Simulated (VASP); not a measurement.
```cif
data_C2
_chemical_formula_sum 'C2'
_space_group_name_H-M_alt 'P 1'
_space_group_IT_number 1
_cell_length_a 2.51955
_cell_length_b 2.51955
_cell_length_c 2.51955
_cell_angle_alpha 60.000
_cell_angle_beta 60.000
_cell_angle_gamma 60.000
loop_
_space_group_symop_operation_xyz
  'x, y, z'
loop_
_atom_site_label
_atom_site_type_symbol
_atom_site_fract_x
_atom_site_fract_y
_atom_site_fract_z
_atom_site_occupancy
C1 C 0.00000 0.00000 0.00000 1
C2 C 0.25000 0.25000 0.25000 1
```

Method: r2SCAN meta-GGA, VASP's PBE PAW potentials (set 64) (plane waves; VASP). Settings: 600 eV cut-off, 12×12×12 Γ-centred mesh, Gaussian smearing of 0.050 eV, potentials C.

Each relaxation starts from this cell; other phases were not tried. The starting cell is not at equilibrium at this level: its pressure is -0.76 GPa, so part of each change below is relaxation to zero pressure and not compression.

Task: The cell is relaxed at 2 GPa. What happens?

Result: The volume per atom goes from 5.65 to 5.62 Å³ (-0.6 %), and the conventional cubic cell becomes a = b = c = 3.5559 Å, α = β = γ = 90.00°, space group Fd-3m. The gap on the mesh goes from 4.35 to 4.36 eV.

Task: The cell is relaxed at 5 GPa. What happens?

Result: The volume per atom goes from 5.65 to 5.58 Å³ (-1.2 %), and the conventional cubic cell becomes a = b = c = 3.5483 Å, α = β = γ = 90.00°, space group Fd-3m. The gap on the mesh goes from 4.35 to 4.38 eV.

Failed runs are left out, and for metals the shear rows, which the mesh's noise covers.

The compound is C in the diamond structure.
